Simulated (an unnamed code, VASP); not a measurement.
# Te2Mo in two plane-wave programs, part 3 of 3

Aim: how closely do two programs agree when they are given the same cell, functional and k mesh? The cell is taken from a series of runs on this material, whose earlier steps may have relaxed, scaled, displaced or heated it; both programs get it as it stands.

VASP 6.6.1 and the unnamed code.

So far: VASP: zone-centre phonons, PBEsol, pair 1; the unnamed code: zone-centre phonons, PBEsol, pair 1; Differences; the unnamed code: zone-centre phonons, PBEsol, pair 2; VASP: zone-centre phonons, PBEsol, pair 2; Side by side.

## 8. VASP: zone-centre phonons, PBEsol, pair 3

Level of this step: PBEsol, no spin polarisation; plane waves and PAW (Mo_sv, Te) (VASP).

Second derivatives magnify differences that forces hide, and they need a tight electronic threshold.

File INCAR:

```
SYSTEM = Te2Mo
PREC = Accurate
ENCUT = 500
EDIFF = 1E-08
NELM = 120
ISMEAR = 0
SIGMA = 0.01
LREAL = .FALSE.
ALGO = Normal
GGA = PS
NBANDS = 19
LASPH = .TRUE.
LORBIT = 11
LWAVE = .FALSE.
LCHARG = .FALSE.
ISIF = 2
IBRION = 8
GGA_COMPAT = .FALSE.
EFERMI = MIDGAP
NELMDL = -8
KPAR = 2
```

File POSCAR:

```
Te2Mo
1.0
    3.5607956091      0.0000000000      0.0000000000
   -1.7803978045      3.0232739756      0.0000000000
    0.0000000000      0.0000000000     31.0000000000
Mo Te
1 2
Direct
    0.3322467407      0.6644934813      0.3225806452
    0.6672099630      0.3344199260      0.3803202587
    0.6672099630      0.3344199260      0.2648410316
```

File KPOINTS:

```
Automatic mesh
0
Gamma
9 9 1
0 0 0
```

The projector-augmented-wave data sets are Mo_sv and Te (PBE family, release 64).

On the command line:

```sh
$ mpirun -np 2 vasp_std
```

Numbers of over 12 decimals in the logs are rounded to 6 here.

What it wrote:

```text
[... set-up lines as in an earlier step ...]
 entering main loop
       N       E                     dE             d eps       ncg     rms          rms(c)
DAV:   1     0.130615013561E+03    0.13062E+03   -0.11796E+04  1350   0.956E+02
DAV:   2    -0.936649256208E+01   -0.13998E+03   -0.13754E+03  1343   0.190E+02
DAV:   3    -0.201520774252E+02   -0.10786E+02   -0.10708E+02  1352   0.469E+01
DAV:   4    -0.203705878185E+02   -0.21851E+00   -0.21774E+00  1378   0.696E+00
[...]
DAV:  29    -0.196030108288E+02   -0.12085E-07    0.30397E-09   667   0.350E-05    0.575E-05
DAV:  30    -0.196030108399E+02   -0.11165E-07    0.30349E-09   589   0.265E-05    0.100E-05
DAV:  31    -0.196030108417E+02   -0.17458E-08    0.30767E-09   589   0.122E-05
   1 F= -.19603011E+02 E0= -.19603011E+02  d E =0.000000E+00
 Linear response reoptimize wavefunctions to high precision
DAV:   1    -0.196030108427E+02   -0.99999E-09    0.30972E-09   635   0.821E-06
DAV:   2    -0.196030108427E+02    0.18190E-11    0.31037E-09   604   0.301E-06
[...]
RMM:  10    -0.370856669008E-01    0.87535E-07    0.22323E-08  1809   0.610E-05    0.113E-05
RMM:  11    -0.370856425850E-01    0.24316E-07    0.21737E-08  1680   0.231E-05    0.392E-06
RMM:  12    -0.370856381245E-01    0.44605E-08    0.93765E-09  1809   0.120E-05    0.209E-06
 first order change of Fermi-energy   0.93921E-02
 force on displaced ion       2 direction 2 :  -0.000  -6.897  -0.201
 Linear response progress:
  Degree of freedom:   6/  6
       N       E                     dE             d eps       ncg     rms          rms(c)
RMM:   1    -0.904971351655E-01   -0.90497E-01    0.21062E-02  2321   0.109E+00
RMM:   2    -0.859310715178E-01    0.45661E-02   -0.59207E-03  1639   0.342E-01    0.188E-01
RMM:   3    -0.858216339587E-01    0.10944E-03   -0.10292E-03  1512   0.172E-01    0.179E-01
RMM:   4    -0.857573522593E-01    0.64282E-04   -0.14514E-04  1482   0.716E-02    0.121E-01
[...]
RMM:  19    -0.857913753130E-01   -0.14831E-07   -0.10297E-07  1750   0.269E-05    0.452E-05
RMM:  20    -0.857914011924E-01   -0.25879E-07   -0.95355E-08  1789   0.301E-05    0.168E-05
RMM:  21    -0.857914002948E-01    0.89762E-09   -0.35986E-08  1746   0.160E-05    0.750E-06
 first order change of Fermi-energy   0.12599E+01
 force on displaced ion       2 direction 3 :  -0.000  -0.200 -12.660
 Linear response finished
```

Hardware: 2 MPI ranks of AMD EPYC 9R45 (Zen 5), shared host.

From OUTCAR (step 8):

```text
  Total       -1.0762318     -0.2258450      0.1014648     -0.0000000      0.0000000      0.0000000
  in kB       -5.1669014     -1.0842632      0.4871244     -0.0000000      0.0000000      0.0000000
  external PRESSURE =      -1.9213467 kB  Pullay stress =       0.0000000 kB

 POSITION                                       TOTAL-FORCE (eV/Angst)
 -----------------------------------------------------------------------------------
      0.00000      2.00895     10.00000        -0.000000     -0.000840      0.000000
      1.78040      1.01104     11.78993         0.000000      0.000420      0.030707
      1.78040      1.01104      8.21007         0.000000      0.000420     -0.030707
 -----------------------------------------------------------------------------------
    total drift:                               -0.000000     -0.000272      0.000017

[... 1 part as in an earlier step ...]

[... 1 further part left out ...]
```

## 9. The unnamed code: zone-centre phonons, PBEsol, pair 3

The same cell, functional and mesh now go to the unnamed code, which takes its cutoff from its data sets.

The cell is taken from a series of runs on this material, whose earlier steps may have relaxed, scaled, displaced or heated it; both programs get it as it stands.

File input.yaml:

```yaml
crystal:
  lattice:
    - [3.5607956091, 0.0, 0.0]
    - [-1.7803978045, 3.0232739756, 0.0]
    - [0.0, 0.0, 31.0]
  atoms:
    - { symbol: Mo, position: [0.3322467407, 0.6644934813, 0.3225806452] }
    - { symbol: Te, position: [0.667209963, 0.334419926, 0.3803202587] }
    - { symbol: Te, position: [0.667209963, 0.334419926, 0.2648410316] }
  periodic: [true, true, false]
kpoints:
  mp_grid: { grid: [9, 9, 1] }
hamiltonian:
  xc: pbesol
  pseudopotentials: { kind: paw, paw: { folder: soft_1 }, xc_functional: pbe }
scf:
  occupations: { method: fixed }
output:
  eigenvalues: true
phonons:
  method: dfpt
```

On the command line:

```sh
$ dft run input.yaml --threads 4 --pin off --max-ram 16384MiB --backend cpu --events-out ev --progress --plain --runs-dir out
```

What it wrote:

```text
[...]
Crystal: 3 atoms, lattice volume = 333.723 Å³
Basis set: ecut = 420 eV, 6457 PW (Γ), exchange–correlation on 48×48×432 points (8 copies of the dense FFT grid, shifted against one another)
Bands: 28, of which v1, the nominal top of the filled ones, is band 23 counted from 1 (22 counted from 0)
Symmetry: 4 space group operations
[...]
k-point 24: bands = [... 19 lower, -7.7766, -7.2629, -6.1509, -5.3227, -3.5532, -3.3169, -2.7852, -1.3578, ... 1 higher]
  ° read free of the cell's end (the report's vacuum.weakly_bound_levels)
[...]
ASR residual: 7.187e-5 → 0.000e0 eV/Å²; symmetrization residual: 5.437e-5 eV/Å²
[...]
ASR residual per site (eV/Å²): 7.19e-5 6.29e-5 3.60e-5
  Γ frequencies (cm⁻¹): 0.00 0.00 0.00 117.50 117.88 173.07 235.65 237.94 293.79
[...]
[key lines of the parts left out:]
SCF converged after 12 iterations
Free energy (F): -18701.474059 eV
Fermi energy:    -4.966723 eV
```

Wall time 70 s (4 threads of Arm Neoverse V1, shared host); peak memory 1.2 GiB.

## 10. Differences

What differs besides the data sets and the points named for the pairs above, as far as they apply: the data sets hold 46 valence electrons in the unnamed code (on its PAW soft_1 files) and 26 in VASP. Total energies have different zeros and are not compared.

Both answers:

```csv
quantity,unnamed code,VASP,difference
optical mode 1 (cm⁻¹),117.5,117.5,-0.03 %
optical mode 2 (cm⁻¹),117.9,118.0,-0.06 %
optical mode 3 (cm⁻¹),173.1,173.8,-0.41 %
optical mode 4 (cm⁻¹),235.7,235.9,-0.09 %
optical mode 5 (cm⁻¹),237.9,238.0,-0.04 %
optical mode 6 (cm⁻¹),293.8,294.7,-0.31 %
```

Modes are paired by rising frequency, not by their patterns, so a pair may set unlike modes beside each other; they are those without the splitting of longitudinal modes. Where the cell holds vacuum, a pressure given here is an average over it and none of the material.

## 11. Outcome

```
r.m.s. difference of the optical zone-centre modes, each program's sorted by frequency (zone-centre phonons, PBEsol, pair 1) : 0.48 cm⁻¹
r.m.s. difference of the optical zone-centre modes, each program's sorted by frequency (zone-centre phonons, PBEsol, pair 2) : 0.48 cm⁻¹
r.m.s. difference of the optical zone-centre modes, each program's sorted by frequency (zone-centre phonons, PBEsol, pair 3) : 0.49 cm⁻¹
```

The r.m.s. difference of the optical zone-centre modes, each program's sorted by frequency is 0.48 cm⁻¹ (zone-centre phonons, PBEsol, pair 1). The data sets hold unlike numbers of valence electrons (46 in the unnamed code and 26 in VASP), so part of the differences may come from the potentials. Such differences can come from data sets, numerical settings and the points named under the comparisons, not from the functional's error against experiment.

[Lines on the potential files, build, host, timing and source positions are cut from VASP's logs without a mark.]

[Logs are printed without paths, hosts, clocks, repeated set-up lines and the standing remarks that a program may print on its own settings, such as how far it seeks lower states.]

[Hosts, paths, dates, database ids (printed as entryN), source tags and the programs' standing remarks are cut or masked in the printed files.]

[VASP runs that did not converge can be left out without a line of their own.]
